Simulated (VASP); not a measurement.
Computed with PW91 GGA, VASP's PBE PAW potentials (set 64) (plane waves; VASP 6.6.1).

Input for VASP

INCAR:
```
! general
SYSTEM  = SrTe
PREC    = Accurate
ENCUT   = 520
LREAL   = .False.
LASPH   = .True.

! electronic loop
EDIFF   = 1E-7
NELM    = 100
ALGO    = Normal
LMAXMIX = 4

! smearing
ISMEAR  = 0
SIGMA   = 0.05

! functional
GGA     = 91

! ions
ISIF    = 2

! output
LWAVE   = .False.
LCHARG  = .False.
```

### KPOINTS
```
Automatic
0
Gamma
 7 7 7
0 0 0
```

POSCAR:
```
SrTe
1
    0.0000000000     3.2908678793     3.2908678793
    3.2908678793     0.0000000000     3.2908678793
    3.2908678793     3.2908678793     0.0000000000
Sr Te
1 1
Direct
  0.0000000000   0.0000000000   0.0000000000
  0.5000000000   0.5000000000   0.5000000000
```

POTCAR, in this order: Sr_sv Te (PBE.64 set). Program: vasp_std.

The resulting files:

File OSZICAR:
```
       N       E                     dE             d eps       ncg     rms          rms(c)
DAV:   1     0.693966295979E+02    0.69397E+02   -0.69879E+03   480   0.115E+03
DAV:   2    -0.396205745555E+01   -0.73359E+02   -0.68806E+02   572   0.206E+02
DAV:   3    -0.823438309123E+01   -0.42723E+01   -0.42499E+01   712   0.450E+01
DAV:   4    -0.841888241438E+01   -0.18450E+00   -0.18425E+00   756   0.834E+00
DAV:   5    -0.842064892139E+01   -0.17665E-02   -0.17664E-02   652   0.924E-01    0.161E+01
DAV:   6    -0.832896969497E+01    0.91679E-01   -0.17612E-01   580   0.247E+00    0.976E+00
DAV:   7    -0.833060744579E+01   -0.16378E-02   -0.20272E-01   656   0.304E+00    0.882E-01
DAV:   8    -0.832915367166E+01    0.14538E-02   -0.24819E-02   588   0.809E-01    0.295E-01
DAV:   9    -0.832936328236E+01   -0.20961E-03   -0.92543E-04   616   0.245E-01    0.938E-02
DAV:  10    -0.832948614701E+01   -0.12286E-03   -0.11401E-04   580   0.768E-02    0.240E-02
DAV:  11    -0.832950016974E+01   -0.14023E-04   -0.16493E-05   636   0.295E-02    0.229E-02
DAV:  12    -0.832950021415E+01   -0.44411E-07   -0.11652E-06   652   0.614E-03    0.182E-03
DAV:  13    -0.832950025304E+01   -0.38888E-07   -0.12673E-07   536   0.237E-03
   1 F= -.83295003E+01 E0= -.83295003E+01  d E =-.119115E-21
```

OUTCAR:
```
------------------------ aborting loop because EDIFF is reached ----------------------------------------
  FORCE on cell =-STRESS in cart. coord.  units (eV):
  Direction    XX          YY          ZZ          XY          YZ          ZX
  --------------------------------------------------------------------------------------
  Total        1.0248871      1.0248871      1.0248871      0.0000000      0.0000000     -0.0000000
  in kB       23.0369654     23.0369654     23.0369654      0.0000000      0.0000000     -0.0000000
  external PRESSURE =      23.0369654 kB  Pullay stress =       0.0000000 kB
  volume of cell :       71.28
      direct lattice vectors                 reciprocal lattice vectors
     0.000000000  3.290867879  3.290867879    -0.151935604  0.151935604  0.151935604
     3.290867879  0.000000000  3.290867879     0.151935604 -0.151935604  0.151935604
     3.290867879  3.290867879  0.000000000     0.151935604  0.151935604 -0.151935604
 POSITION                                       TOTAL-FORCE (eV/Angst)
 -----------------------------------------------------------------------------------
      0.00000      0.00000      0.00000         0.000000      0.000000      0.000000
      3.29087      3.29087      3.29087        -0.000000     -0.000000     -0.000000
 -----------------------------------------------------------------------------------
    total drift:                                0.000000      0.000000      0.000000
  FREE ENERGIE OF THE ION-ELECTRON SYSTEM (eV)
  ---------------------------------------------------
  free  energy   TOTEN  =        -8.3295002530 eV

  energy  without entropy=       -8.3295002530  energy(sigma->0) =       -8.32950025
```
(Selected blocks of OUTCAR.)

The compound is SrTe in the rock salt structure. This cell is one point of a volume scan, at 0.94 of the reference volume.
